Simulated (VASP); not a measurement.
# AsPtS (P2_13) in VASP: single point with r2SCAN

Aim: the single point of AsPtS with r2SCAN.

Program: VASP 6.6.1. These are calculated values, not measurements. Logs are shortened: lines on timing, memory, paths and dates and some standing lists are left out, and cuts for length are marked.

### 1 The cell of the first run

The structure is cubic, space group P2_13 (No. 198). Conventional cell: a = 5.951 Å, b = 5.951 Å, c = 5.951 Å, α = 90.00°, β = 90.00°, γ = 90.00°. Pt (site symmetry 3) has 3 As at 2.49 Å and 3 S at 2.50 Å within 3.3 Å. As (site symmetry 3) has 1 S at 2.28 Å and 3 Pt at 2.49 Å within 3.0 Å. S (site symmetry 3) has 1 As at 2.28 Å and 3 Pt at 2.50 Å within 3.0 Å.

### 2 Single point, r2SCAN

POSCAR

```
AsPtS
1.0
    5.9508910000      0.0000000000      0.0000000000
    0.0000000000      5.9508910000      0.0000000000
    0.0000000000      0.0000000000      5.9508910000
Pt As S
4 4 4
Direct
    0.9997000000      0.9997000000      0.9997000000
    0.5003000000      0.0003000000      0.4997000000
    0.4997000000      0.5003000000      0.0003000000
    0.0003000000      0.4997000000      0.5003000000
    0.6129000000      0.6129000000      0.6129000000
    0.8871000000      0.3871000000      0.1129000000
    0.1129000000      0.8871000000      0.3871000000
    0.3871000000      0.1129000000      0.8871000000
    0.3919000000      0.3919000000      0.3919000000
    0.1081000000      0.6081000000      0.8919000000
    0.8919000000      0.1081000000      0.6081000000
    0.6081000000      0.8919000000      0.1081000000
```

INCAR.step1

```
PREC = Accurate
ENCUT = 520
ISMEAR = -1
SIGMA = 0.1
LREAL = False
LASPH = True
NELM = 80
NBANDS = 54
GGA = PE
ALGO = Normal
EDIFF = 1E-4
LWAVE = True
LCHARG = False
```

INCAR.step2

```
PREC = Accurate
ENCUT = 520
EDIFF = 1E-6
ISMEAR = -1
SIGMA = 0.1
LREAL = False
LASPH = True
NELM = 80
ALGO = Normal
ISIF = 2
LWAVE = False
LCHARG = False
METAGGA = R2SCAN
LMIXTAU = True
NBANDS = 54
ISTART = 1
```

KPOINTS

```
regular mesh
0
Gamma
  6 6 6
```

Potentials or basis: VASP PAW PBE potentials, release 64 (Pt, As, S).

Started as:

```bash
$ cat potpaw_PBE.64/Pt/POTCAR potpaw_PBE.64/As/POTCAR potpaw_PBE.64/S/POTCAR > POTCAR
$ cp INCAR.step1 INCAR
$ mpirun -np 1 vasp_std > vasp.out
$ cp INCAR.step2 INCAR
$ mpirun -np 1 vasp_std > vasp.out
```

OUTCAR:

```text
PREC = Accurate
   ENCUT = 520
   EDIFF = 1E-6
   ISMEAR = -1
   LREAL = False
   LASPH = True
   NELM = 80
   ISIF = 2
   METAGGA = R2SCAN
   ISTART = 1

 ion  position               nearest neighbor table
   1  1.000  1.000  1.000-   6 2.49   7 2.49   8 2.49  10 2.50  11 2.50  12 2.50
   2  0.500  0.000  0.500-   5 2.49   7 2.49   8 2.49   9 2.50  11 2.50  12 2.50
   3  0.500  0.500  0.000-   5 2.49   6 2.49   8 2.49   9 2.50  10 2.50  12 2.50
   4  0.000  0.500  0.500-   5 2.49   6 2.49   7 2.49   9 2.50  10 2.50  11 2.50
   5  0.613  0.613  0.613-   9 2.28   3 2.49   4 2.49   2 2.49
   6  0.887  0.387  0.113-  10 2.28   3 2.49   4 2.49   1 2.49
   7  0.113  0.887  0.387-  11 2.28   2 2.49   4 2.49   1 2.49
   8  0.387  0.113  0.887-  12 2.28   2 2.49   3 2.49   1 2.49
   9  0.392  0.392  0.392-   5 2.28   3 2.50   4 2.50   2 2.50
  10  0.108  0.608  0.892-   6 2.28   3 2.50   4 2.50   1 2.50
  11  0.892  0.108  0.608-   7 2.28   2 2.50   4 2.50   1 2.50
  12  0.608  0.892  0.108-   8 2.28   2 2.50   3 2.50   1 2.50

  LATTYP: Found a simple cubic cell.
 ALAT       =     5.9508910000

  Lattice vectors:

 A1 = (   5.9508910000,   0.0000000000,   0.0000000000)
 A2 = (   0.0000000000,   5.9508910000,   0.0000000000)
 A3 = (   0.0000000000,   0.0000000000,   5.9508910000)

Analysis of symmetry for initial positions (statically):
=====================================================================
 Subroutine PRICEL returns:
 Original cell was already a primitive cell.

 Routine SETGRP: Setting up the symmetry group for a
 simple cubic supercell.

 Subroutine GETGRP returns: Found 12 space group operations
 (whereof  3 operations were pure point group operations)
 out of a pool of 48 trial point group operations.

The static configuration has the point symmetry C_3 .
 The point group associated with its full space group is T   .

Analysis of symmetry for dynamics (positions and initial velocities):
=====================================================================
 Subroutine PRICEL returns:
 Original cell was already a primitive cell.

 Routine SETGRP: Setting up the symmetry group for a
 simple cubic supercell.

 Subroutine GETGRP returns: Found 12 space group operations
 (whereof  3 operations were pure point group operations)
 out of a pool of 48 trial point group operations.

The dynamic configuration has the point symmetry C_3 .
 The point group associated with its full space group is T   .

 Subroutine INISYM returns: Found 12 space group operations
 (whereof  3 operations are pure point group operations),
 and found     1 'primitive' translations

----------------------------------------------------------------------------------------

                                     Primitive cell

  volume of cell :     210.7395

  direct lattice vectors                    reciprocal lattice vectors
     5.950891000  0.000000000  0.000000000     0.168042063  0.000000000  0.000000000
     0.000000000  5.950891000  0.000000000     0.000000000  0.168042063  0.000000000
     0.000000000  0.000000000  5.950891000     0.000000000  0.000000000  0.168042063

  length of vectors
     5.950891000  5.950891000  5.950891000     0.168042063  0.168042063  0.168042063

  position of ions in fractional coordinates (direct lattice)
     0.999700000  0.999700000  0.999700000
     0.500300000  0.000300000  0.499700000
     0.499700000  0.500300000  0.000300000
     0.000300000  0.499700000  0.500300000
     0.612900000  0.612900000  0.612900000
     0.887100000  0.387100000  0.112900000
     0.112900000  0.887100000  0.387100000
     0.387100000  0.112900000  0.887100000
     0.391900000  0.391900000  0.391900000
     0.108100000  0.608100000  0.891900000
     0.891900000  0.108100000  0.608100000
     0.608100000  0.891900000  0.108100000

  ion indices of the primitive-cell ions
   primitive index   ion index
                 1           1
                 2           2
                 3           3
                 4           4
                 5           5
                 6           6
                 7           7
                 8           8
                 9           9
                10          10
                11          11
                12          12

----------------------------------------------------------------------------------------

 KPOINTS: regular mesh

Automatic generation of k-mesh.
 Grid dimensions read from file:
 generate k-points for:    6    6    6

 Generating k-lattice:

  Cartesian coordinates                     Fractional coordinates (reciprocal lattice)
     0.028007010  0.000000000  0.000000000     0.166666667  0.000000000  0.000000000
     0.000000000  0.028007010  0.000000000     0.000000000  0.166666667  0.000000000
     0.000000000  0.000000000  0.028007010     0.000000000  0.000000000  0.166666667

  Length of vectors
     0.028007010  0.028007010  0.028007010

  Shift w.r.t. Gamma in fractional coordinates (k-lattice)
     0.000000000  0.000000000  0.000000000

 Subroutine IBZKPT returns following result:
 ===========================================

 Found     24 irreducible k-points:

 Following reciprocal coordinates:
            Coordinates               Weight
  0.000000  0.000000  0.000000      1.000000
  0.166667  0.000000  0.000000      6.000000
  0.333333  0.000000  0.000000      6.000000
  0.500000  0.000000  0.000000      3.000000
  0.166667  0.166667  0.000000     12.000000
  0.333333  0.166667  0.000000     12.000000
[... 16 lines left out ...]
  0.500000  0.500000  0.333333      6.000000
  0.500000  0.500000  0.500000      1.000000
   k-points           NKPTS =     24   k-points in BZ     NKDIM =     24   number of bands    NBANDS=     54
   number of dos      NEDOS =    301   number of ions     NIONS =     12
   total plane-waves  NPLWV = 110592
   dimension x,y,z NGX =    48 NGY =   48 NGZ =   48
   dimension x,y,z NGXF=    96 NGYF=   96 NGZF=   96
   ions per type =               4   4   4
   NGX,Y,Z   is equivalent  to a cutoff of  13.41, 13.41, 13.41 a.u.
   NGXF,Y,Z  is equivalent  to a cutoff of  26.82, 26.82, 26.82 a.u.
 SYSTEM =  unknown system
   PREC   = accura    normal or accurate (medium, high low for compatibility)
   ISTART =      1    job   : 0-new  1-cont  2-samecut
   ICHARG =      0    charge: 1-file 2-atom 10-const
   ISPIN  =      1    spin polarized calculation?
   LNONCOLLINEAR =      F non collinear calculations
   LSORBIT =      F    spin-orbit coupling
   LASPH  =      T    aspherical Exc in radial PAW
   ENCUT  =  520.0 eV  38.22 Ry    6.18 a.u.  11.06 11.06 11.06*2*pi/ulx,y,z
   NELM   =     80;   NELMIN=  2; NELMDL=  0     # of ELM steps
   EDIFF  = 0.1E-05   stopping-criterion for ELM
   LREAL  =      F    real-space projection
   EDIFFG = 0.1E-04   stopping-criterion for IOM
   NSW    =      0    number of steps for IOM
   IBRION =     -1    ionic relax: 0-MD 1-quasi-New 2-CG
   NFREE  =      0    steps in history (QN), initial steepest desc. (CG)
   ISIF   =      2    stress and relaxation
   ISYM   =      2    0-nonsym 1-usesym 2-fastsym
   POTIM  = 0.5000    time-step for ionic-motion
   TEBEG  =    0.0;   TEEND  =   0.0 temperature during run
   PSTRESS=    0.0 pullay stress
   NELECT =      84.0000    total number of electrons
   NUPDOWN=      -1.0000    fix difference up-down
   EMIN   =  10.00;   EMAX   =-10.00  energy-range for DOS
   EFERMI =   0.00;   METHOD = LEGACY
   ISMEAR =    -1;   SIGMA  =   0.10  broadening in eV -4-tet -1-fermi 0-gaus
   EFERMI_NEDOS =   21; number of points for ismear=-14 and -15
   IALGO  =     38    algorithm
   IMIX   =      4    mixing-type and parameters
     AMIX     =   0.40;   BMIX     =  1.00
     AMIX_MAG =   1.60;   BMIX_MAG =  1.00
  volume/ion in A,a.u.               =      17.56       118.51
  Fermi-wavevector in a.u.,A,eV,Ry     =   1.204812  2.276764 19.749834  1.451572
  Thomas-Fermi vector in A             =   2.340526
   LORBIT       =      0    0 simple, 1 ext, 2 COOP (PROOUT), +10 PAW based schemes
   METAGGA = R2SCAN    functional components
   LHFCALC =     F    Hartree Fock is set to
   AEXX    =    0.0000 exact exchange contribution
   IVDW    =     0    specifies the selected vdW correction
   LEPSILON=     F    determine dielectric tensor
   LRPA    =     F    only Hartree local field effects (RPA)
 non-spin polarized calculation
  energy-cutoff  :      520.00
  volume of cell :      210.74
 maximum number of plane-waves:      5716
 NGX is ok and might be reduce to    48
   NGX = 23   NGY = 23   NGZ = 23

 number of electron      83.9999994 magnetization

 Free energy of the ion-electron system (eV)
  ---------------------------------------------------
  ext. energy  EPLUGINS =         0.00000000
  ---------------------------------------------------
  free energy    TOTEN  =      -302.37206120 eV

  energy without entropy =     -302.19447073  energy(sigma->0) =     -302.28326597

 E-fermi :   8.2486     XC(G=0): -11.8803

 val. band max:        8.2388091244   @ k =   0.1667   0.1667   0.1667
 cond. band min:       8.2736497428   @ k =   0.5000   0.5000   0.1667
 fundamental gap:      0.0348406184
 Fermi energy:         8.2485910762

 k-point     1 :       0.0000    0.0000    0.0000
  band No.  band energies     occupation
      1      -8.6963      2.00000
      2      -7.3666      2.00000
      3      -7.3666      2.00000
      4      -7.3666      2.00000
      5      -3.6932      2.00000
      6      -3.6932      2.00000
[... 46 lines left out ...]
     53      12.7610      0.00000
     54      14.3259      0.00000
[... 1309 lines left out ...]
     53      13.1274      0.00000
     54      13.1274      0.00000

------------------------ aborting loop because EDIFF is reached ----------------------------------------

  FORCE on cell =-STRESS in cart. coord.  units (eV):
  Direction    XX          YY          ZZ          XY          YZ          ZX
  --------------------------------------------------------------------------------------
  -------------------------------------------------------------------------------------
  Total        3.2619461      3.2619461      3.2619461      0.0000000      0.0000000      0.0000000
  in kB       24.7994115     24.7994115     24.7994115      0.0000000      0.0000000      0.0000000
  external PRESSURE =      24.7994115 kB  Pullay stress =       0.0000000 kB

 VOLUME and BASIS-vectors are now :
 -----------------------------------------------------------------------------
  energy-cutoff  :      520.00
  volume of cell :      210.74
      direct lattice vectors                 reciprocal lattice vectors
     5.950891000  0.000000000  0.000000000     0.168042063  0.000000000  0.000000000
     0.000000000  5.950891000  0.000000000     0.000000000  0.168042063  0.000000000
     0.000000000  0.000000000  5.950891000     0.000000000  0.000000000  0.168042063

 POSITION                                       TOTAL-FORCE (eV/Angst)
 -----------------------------------------------------------------------------------
      5.94911      5.94911      5.94911         0.111935      0.111935      0.111935
      2.97723      0.00179      2.97366        -0.111935     -0.111935      0.111935
      2.97366      2.97723      0.00179         0.111935     -0.111935     -0.111935
      0.00179      2.97366      2.97723        -0.111935      0.111935     -0.111935
      3.64730      3.64730      3.64730         0.155918      0.155918      0.155918
      5.27904      2.30359      0.67186        -0.155918     -0.155918      0.155918
      0.67186      5.27904      2.30359         0.155918     -0.155918     -0.155918
      2.30359      0.67186      5.27904        -0.155918      0.155918     -0.155918
      2.33215      2.33215      2.33215        -0.059843     -0.059843     -0.059843
      0.64329      3.61874      5.30760         0.059843      0.059843     -0.059843
      5.30760      0.64329      3.61874        -0.059843      0.059843      0.059843
      3.61874      5.30760      0.64329         0.059843     -0.059843      0.059843
 -----------------------------------------------------------------------------------
    total drift:                                0.000000      0.000000     -0.000000

  FREE ENERGIE OF THE ION-ELECTRON SYSTEM (eV)
  ---------------------------------------------------
  free  energy   TOTEN  =      -302.3720611976 eV

  energy  without entropy=     -302.1944707344  energy(sigma->0) =     -302.28326597
```

It took 11 min on 1 thread of Intel Xeon Platinum 8488C (Sapphire Rapids), shared host; peak memory 0.5 GiB.

Results:

| Item | Value |
| --- | --- |
| Free energy | -302.3721 eV |
| Pressure | 2.5 GPa |
| Largest force | 0.270 eV/Å |
| Band gap on the k mesh | zero (bands 42 and 43 overlap by 0.90 eV) |

Forces in eV/Å, atoms in the order of the input:
```
Pt   0.112  0.112  0.112
Pt  -0.112 -0.112  0.112
Pt   0.112 -0.112 -0.112
Pt  -0.112  0.112 -0.112
As   0.156  0.156  0.156
As  -0.156 -0.156  0.156
As   0.156 -0.156 -0.156
As  -0.156  0.156 -0.156
S   -0.060 -0.060 -0.060
S    0.060  0.060 -0.060
S   -0.060  0.060  0.060
S    0.060 -0.060  0.060
```

Levels at points of the mesh, in eV from the Fermi level:
```
           k point  band 39  band 40  band 41  band 42  band 43  band 44  band 45  band 46
(0.00, 0.00, 0.00)    -3.23    -3.23    -0.38    -0.38    -0.38     0.80     2.37     2.37
(0.50, 0.00, 0.00)    -2.63    -2.63    -0.13    -0.13     0.81     0.81     1.11     1.11
(0.50, 0.50, 0.00)    -2.06    -2.06     0.09     0.09     0.28     0.28     0.77     0.77
(0.50, 0.50, 0.50)    -2.59    -2.59    -0.81    -0.81    -0.81    -0.81     1.36     1.36
```

Caveat: the PAW data sets were made with another functional, which shifts forces and pressure a little; spin-orbit coupling is left out, which moves the levels of the heavy elements.

The gap in the log of VASP goes by the Fermi energy; the results here count the filled bands.